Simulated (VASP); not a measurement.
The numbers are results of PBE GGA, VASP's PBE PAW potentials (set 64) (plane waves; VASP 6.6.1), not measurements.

The input files of a VASP run:

File POSCAR:
```
ZnS
1.0
  1.9224926603  -3.3298549215   0.0000000000
  1.9224926603   3.3298549215   0.0000000000
  0.0000000000   0.0000000000   6.2991473197
Zn S
2 2
Cart
  1.9224926603  -1.1099538604   3.1503155205
  1.9224926603   1.1099538604   0.0007418607
  1.9224926603  -1.1099538604   5.5110120441
  1.9224926603   1.1099538604   2.3614383842
```

INCAR:
```
ALGO  =  Normal
EDIFF  =  1E-7
EDIFFG  =  -0.01
ENCUT  =  480
GGA  =  PE
IBRION  =  2
ISIF  =  3
ISMEAR  =  0
LASPH  =  .TRUE.
LCHARG  =  .FALSE.
LMAXMIX  =  4
LREAL  =  .FALSE.
LWAVE  =  .FALSE.
NELM  =  100
NSW  =  40
PREC  =  Accurate
PSTRESS  =  300
SIGMA  =  0.05
SYSTEM  =  ZnS
```

**KPOINTS**
```
Automatic mesh
0
Gamma
6 6 4
0 0 0
```

POTCAR, in this order: Zn S (PBE.64 set). Program: vasp_std.

Energy and stress use the plane-wave basis of the starting cell.

Q: What does the run give for the energy per atom (σ→0), volume per atom, band gap (on the k-mesh)?

A: 
```yaml
energy per atom (σ→0): -3.086 eV/atom
band gap (on the k-mesh): 3.17 eV
volume_per_atom: 15.74 Å^3/atom
```

File OSZICAR:
```
...
       N       E                     dE             d eps       ncg     rms          rms(c)
DAV:   1    -0.123447325471E+02    0.40856E-02   -0.12139E-03  1130   0.570E-01    0.619E-02
DAV:   2    -0.123446857723E+02    0.46775E-04   -0.27266E-04  1068   0.410E-01    0.270E-02
DAV:   3    -0.123446775850E+02    0.81873E-05   -0.14072E-05  1118   0.439E-02    0.137E-02
DAV:   4    -0.123446751839E+02    0.24011E-05   -0.54646E-06  1046   0.222E-02    0.467E-03
DAV:   5    -0.123446752806E+02   -0.96653E-07   -0.11162E-06  1050   0.168E-02    0.228E-03
DAV:   6    -0.123446753597E+02   -0.79112E-07   -0.30988E-07   734   0.736E-03
  15 F= -.55765787E+00 E0= -.55765787E+00  d E =-.138576E-05
```

The compound is ZnS in the wurtzite structure, the high-temperature form. This run relaxes it under an external pressure of 30 GPa, where real ZnS takes the rocksalt structure, so the results are those of a metastable phase. F and E0 in the last line of OSZICAR include the pressure–volume term; the energy per atom doesn't. Symmetry was kept, so distortions that lower it aren't found.
